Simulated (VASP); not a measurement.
A 71-atom supercell of GaN (wurtzite) holds N vacancy in charge state +0. It is relaxed twice, with the total moment held at 1 and at 3 μB. These are PBE GGA, VASP's PBE PAW potentials (set 64) (plane waves; VASP 6.6.1) values and carry that method's errors. Numerical set-up: PREC = Normal, LREAL = Auto, ISYM = 0, EDIFF = 1E-5, 400 eV cut-off, 1×1×1 Γ-centred mesh, Gaussian smearing of 0.050 eV, potentials Ga N.

The supercell is sampled at Γ alone, which is coarse: total energies, pressure and levels can be off, energies of defects by several tenths of an eV.

Problem. Which spin state lies lower, and by how much?

Solution. The state with 1 μB lies lower, by 2.52 eV.

The cell is a supercell with a defect, built from GaN (wurtzite).
